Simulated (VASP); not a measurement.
Output of a VASP run:

File OSZICAR:
```
...
   8 F= -.22941495E+03 E0= -.22940812E+03  d E =-.849382E-02  mag=     1.0000
       N       E                     dE             d eps       ncg     rms          rms(c)
DAV:   1    -0.229416663297E+03   -0.17014E-02   -0.20059E-01   688   0.802E-01    0.194E-01
RMM:   2    -0.229417779643E+03   -0.11163E-02   -0.13706E-02   652   0.222E-01    0.474E-02
RMM:   3    -0.229418039420E+03   -0.25978E-03   -0.25642E-03   756   0.906E-02    0.534E-02
RMM:   4    -0.229418038402E+03    0.10178E-05   -0.28208E-04   698   0.293E-02    0.307E-02
RMM:   5    -0.229418044417E+03   -0.60150E-05   -0.11021E-04   620   0.161E-02    0.930E-03
RMM:   6    -0.229418043622E+03    0.79512E-06   -0.14049E-05   390   0.649E-03
   9 F= -.22941804E+03 E0= -.22941313E+03  d E =-.309052E-02  mag=     1.0000
       N       E                     dE             d eps       ncg     rms          rms(c)
DAV:   1    -0.229414592298E+03    0.34521E-02   -0.87903E-01   652   0.168E+00    0.404E-01
RMM:   2    -0.229419395243E+03   -0.48029E-02   -0.60211E-02   653   0.465E-01    0.920E-02
RMM:   3    -0.229420555097E+03   -0.11599E-02   -0.11413E-02   757   0.190E-01    0.110E-01
RMM:   4    -0.229420553119E+03    0.19773E-05   -0.12578E-03   697   0.615E-02    0.605E-02
RMM:   5    -0.229420583400E+03   -0.30280E-04   -0.46350E-04   669   0.329E-02    0.191E-02
RMM:   6    -0.229420581960E+03    0.14399E-05   -0.76111E-05   548   0.133E-02
  10 F= -.22942058E+03 E0= -.22941840E+03  d E =-.562885E-02  mag=     1.0000
       N       E                     dE             d eps       ncg     rms          rms(c)
DAV:   1    -0.229421917836E+03   -0.13344E-02   -0.13625E-01   656   0.654E-01    0.142E-01
RMM:   2    -0.229422623741E+03   -0.70590E-03   -0.83982E-03   656   0.174E-01    0.381E-02
RMM:   3    -0.229422800596E+03   -0.17686E-03   -0.16669E-03   760   0.702E-02    0.411E-02
RMM:   4    -0.229422805322E+03   -0.47258E-05   -0.17909E-04   693   0.225E-02    0.232E-02
RMM:   5    -0.229422811069E+03   -0.57471E-05   -0.61514E-05   526   0.119E-02
  11 F= -.22942281E+03 E0= -.22942132E+03  d E =-.222911E-02  mag=     1.0000
       N       E                     dE             d eps       ncg     rms          rms(c)
DAV:   1    -0.229419588833E+03    0.32165E-02   -0.85043E-01   650   0.163E+00    0.353E-01
RMM:   2    -0.229423858279E+03   -0.42694E-02   -0.51511E-02   655   0.433E-01    0.943E-02
RMM:   3    -0.229424944289E+03   -0.10860E-02   -0.10281E-02   757   0.175E-01    0.101E-01
RMM:   4    -0.229424985776E+03   -0.41487E-04   -0.11219E-03   698   0.564E-02    0.573E-02
RMM:   5    -0.229425020024E+03   -0.34248E-04   -0.34508E-04   677   0.289E-02    0.177E-02
RMM:   6    -0.229425022379E+03   -0.23548E-05   -0.67880E-05   537   0.118E-02
  12 F= -.22942502E+03 E0= -.22942444E+03  d E =-.444042E-02  mag=     1.0000
       N       E                     dE             d eps       ncg     rms          rms(c)
DAV:   1    -0.229425943395E+03   -0.92337E-03   -0.14646E-01   672   0.695E-01    0.179E-01
RMM:   2    -0.229426827589E+03   -0.88419E-03   -0.10853E-02   650   0.197E-01    0.318E-02
RMM:   3    -0.229427033319E+03   -0.20573E-03   -0.20377E-03   753   0.819E-02    0.456E-02
RMM:   4    -0.229427033160E+03    0.15897E-06   -0.22387E-04   695   0.263E-02    0.292E-02
RMM:   5    -0.229427032563E+03    0.59662E-06   -0.10632E-04   616   0.158E-02    0.817E-03
RMM:   6    -0.229427033278E+03   -0.71515E-06   -0.13099E-05   383   0.653E-03
  13 F= -.22942703E+03 E0= -.22942643E+03  d E =-.201090E-02  mag=     1.0000
```

OUTCAR:
```
------------------------ aborting loop because EDIFF is reached ----------------------------------------
  FORCE on cell =-STRESS in cart. coord.  units (eV):
  Direction    XX          YY          ZZ          XY          YZ          ZX
  --------------------------------------------------------------------------------------
  Total      -25.3392321    -25.4831221    -25.4310816      0.3097207     -0.3762136     -0.3227748
  in kB      -27.1550026    -27.3092035    -27.2534339      0.3319148     -0.4031725     -0.3459044
  external PRESSURE =     -27.2392133 kB  Pullay stress =       0.0000000 kB
  volume of cell :     1495.04
      direct lattice vectors                 reciprocal lattice vectors
     0.000000000  9.075587102  9.075587102    -0.055092855  0.055092855  0.055092855
     9.075587102  0.000000000  9.075587102     0.055092855 -0.055092855  0.055092855
     9.075587102  9.075587102  0.000000000     0.055092855  0.055092855 -0.055092855
 POSITION                                       TOTAL-FORCE (eV/Angst)
 -----------------------------------------------------------------------------------
      9.07962     18.14518      9.07635         0.003813     -0.001162      0.002952
      2.99914      2.98492      0.01529        -0.007072     -0.006151      0.011143
     15.16001     15.15832     18.14350         0.013737      0.001429     -0.010036
      3.04744      9.07423     12.11850         0.001969      0.000937      0.005303
      6.05273      3.02647      3.03653         0.005791      0.004194     -0.008882
      9.08824     15.16270     12.06105         0.008901      0.000279     -0.000284
     15.11694     18.14320     15.11575        -0.004465     -0.001861     -0.003904
      9.07055      2.98098      6.09160        -0.009430     -0.006881      0.006433
     12.10434     15.11395     15.12109         0.002609     -0.004429      0.011333
      0.00648      3.04327      3.04910        -0.000424     -0.002488      0.000946
      3.02843      6.04770      3.02587         0.013559      0.004520     -0.003736
     15.16600      9.08444     12.06951         0.005305      0.005631     -0.009839
     12.07883     12.06490      6.08397        -0.013027     -0.018300      0.019449
      6.04652      6.04039      6.05017         0.012813      0.003407     -0.009727
      9.07529      9.07389      9.07498        -0.000134     -0.000574      0.004003
      9.02098      8.99548      6.06510         0.001530      0.007629      0.007833
     15.11705     12.11048      9.08280        -0.002778      0.000323      0.000019
      9.14671      6.06231      8.99695        -0.015562      0.002763      0.018829
     12.08402      9.01434      9.14592         0.003521     -0.005817     -0.007510
      9.07658     15.09725      6.02560         0.005642      0.000554      0.007961
      2.99632      9.05881      6.08812        -0.000994     -0.011368      0.007025
      6.05575     12.09672      6.05642        -0.005498     -0.011118      0.009408
     12.11769     15.10839      9.07655         0.010418     -0.009285     -0.003604
      6.06843      9.13122      9.00579         0.008539      0.000280      0.021320
      9.01170     12.08469      9.15846         0.020811     -0.013571     -0.016264
      6.08125      6.07865     12.07482         0.021607      0.009834     -0.015756
      9.13953      9.14892     12.08847         0.003326     -0.014790     -0.011259
     12.11416     12.10182     12.10928        -0.010950     -0.008409      0.009964
      3.00417      3.01458      3.01574        -0.004963     -0.006600     -0.003373
      6.06899      6.07303      3.00286        -0.008502      0.003886     -0.002320
      9.08157      9.08829      2.93199        -0.003142      0.003931      0.002058
      6.05436      3.00785      6.06699         0.004970     -0.001206      0.005919
      9.06932      6.05733      6.05267        -0.006260      0.006259      0.006306
     12.07833      9.06187      6.06303         0.001907      0.008366     -0.003336
      9.06856      2.92677      9.08124        -0.007164      0.005104      0.001433
     12.08816      6.05814      9.06685         0.000281      0.002789     -0.002156
     15.23147      9.08855      9.06782        -0.011485      0.000458     -0.003633
      3.00226      6.05957      6.06171        -0.007033      0.005620      0.005111
      6.05886      9.07454      6.05211        -0.001753      0.007128      0.003488
      9.05822     12.08693      6.06480         0.000870     -0.001460     -0.001893
      6.06785      6.06636      9.05636        -0.009135      0.005018      0.005196
     12.07811     12.08893      9.08901         0.003106      0.002601     -0.006870
      9.08745      6.06914     12.08112        -0.007593      0.010277     -0.007762
     12.08734      9.08411     12.09552        -0.000678      0.004531     -0.006859
     15.14429     12.09827     12.08532        -0.005720     -0.004565     -0.009376
      2.92502      9.06783      9.08111         0.014374      0.015522     -0.002217
      6.05917     12.09801      9.07871        -0.006690     -0.005574     -0.003662
      9.07753     15.21508      9.06510         0.003046      0.000983     -0.007414
      6.06686      9.09447     12.08514        -0.003737     -0.001946     -0.002234
      9.07238     12.09869     12.09477        -0.006083     -0.004587     -0.001920
     12.09061     15.14877     12.07946        -0.005552      0.007722     -0.012315
      9.06605      9.06964     15.21893        -0.007337     -0.001786     -0.001338
     12.07630     12.08267     15.14274        -0.002420      0.002089      0.001755
     15.13907     15.14206     15.12997         0.003134      0.009862      0.004297
 -----------------------------------------------------------------------------------
    total drift:                               -0.029615      0.040219     -0.016572
...
```
(Selected blocks of OUTCAR.)

POSCAR:
```
Sn28Se26
1
   -0.0000000000     9.0755871019     9.0755871019
    9.0755871019    -0.0000000000     9.0755871019
    9.0755871019     9.0755871019    -0.0000000000
Sn Se
28 26
Direct
  0.0000000000   0.0000000000   0.0000000000
  0.0000000000   0.0000000000   0.3333330000
  0.0000000000   0.0000000000   0.6666670000
  0.0000000000   0.3333330000   0.0000000000
  0.0000000000   0.3333330000   0.3333330000
  0.0000000000   0.3333330000   0.6666670000
  0.0000000000   0.6666670000   0.0000000000
  0.0000000000   0.6666670000   0.3333330000
  0.0000000000   0.6666670000   0.6666670000
  0.3333330000   0.0000000000   0.0000000000
  0.3333330000   0.0000000000   0.3333330000
  0.3333330000   0.0000000000   0.6666670000
  0.3333330000   0.3333330000   0.0000000000
  0.3333330000   0.3333330000   0.3333330000
  0.4991400000   0.4984400000   0.5005470000
  0.3313740000   0.3321880000   0.6645090000
  0.3333330000   0.6666670000   0.0000000000
  0.3323730000   0.6651340000   0.3319060000
  0.3318970000   0.6698490000   0.6635830000
  0.6666670000   0.0000000000   0.0000000000
  0.6666670000   0.0000000000   0.3333330000
  0.6666670000   0.0000000000   0.6666670000
  0.6666670000   0.3333330000   0.0000000000
  0.6685580000   0.3358680000   0.3357410000
  0.6652610000   0.3349540000   0.6675230000
  0.6666670000   0.6666670000   0.0000000000
  0.6665640000   0.6697810000   0.3351450000
  0.6666670000   0.6666670000   0.6666670000
  0.1666670000   0.1666670000   0.1666670000
  0.1666670000   0.1666670000   0.5000000000
  0.1666670000   0.1666670000   0.8333330000
  0.1666670000   0.5000000000   0.1666670000
  0.1666670000   0.5000000000   0.5000000000
  0.1666670000   0.5000000000   0.8333330000
  0.1666670000   0.8333330000   0.1666670000
  0.1666670000   0.8333330000   0.5000000000
  0.1666670000   0.8333330000   0.8333330000
  0.5000000000   0.1666670000   0.1666670000
  0.5000000000   0.1666670000   0.5000000000
  0.5000000000   0.1666670000   0.8333330000
  0.5000000000   0.5000000000   0.1666670000
  0.5000000000   0.5000000000   0.8333330000
  0.5000000000   0.8333330000   0.1666670000
  0.5000000000   0.8333330000   0.5000000000
  0.5000000000   0.8333330000   0.8333330000
  0.8333330000   0.1666670000   0.1666670000
  0.8333330000   0.1666670000   0.5000000000
  0.8333330000   0.1666670000   0.8333330000
  0.8333330000   0.5000000000   0.1666670000
  0.8333330000   0.5000000000   0.5000000000
  0.8333330000   0.5000000000   0.8333330000
  0.8333330000   0.8333330000   0.1666670000
  0.8333330000   0.8333330000   0.5000000000
  0.8333330000   0.8333330000   0.8333330000
```

Problem. Reconstruct the remaining input files.

Solution. This is not unique; one that fits is the input of the run itself, PBE GGA, plane waves, VASP's PBE PAW potentials (set 64).

KPOINTS:
```
kpoints
0
Gamma
1 1 1
```

INCAR:
```
SYSTEM = Sn28Se26
PREC = Normal; ENCUT = 400; LREAL = Auto
LASPH = .TRUE.; ISYM = 0; NELECT = 267.0
EDIFF = 1E-5; NELM = 100; NELMIN = 4
ALGO = Fast; LMAXMIX = 4
ISMEAR = 0; SIGMA = 0.05
GGA = PE
ISPIN = 2; NUPDOWN = 1
IBRION = 2; NSW = 60; ISIF = 2
EDIFFG = -0.03
LWAVE = .FALSE.; LCHARG = .FALSE.; LORBIT = 10
```

POTCAR, in this order: Sn Se (PBE.64 set). Program: vasp_gam. The INCAR's line for the spin-polarised start is left out here.

The cell is charged, with a uniform compensating background. The supercell is sampled at Γ alone, which is coarse: total energies, pressure and levels can be off, energies of defects by several tenths of an eV. The run has a spin-polarised start.

The cell is a supercell with a defect, built from a database entry that may be metastable or hypothetical: Sn_Se, charge +1.
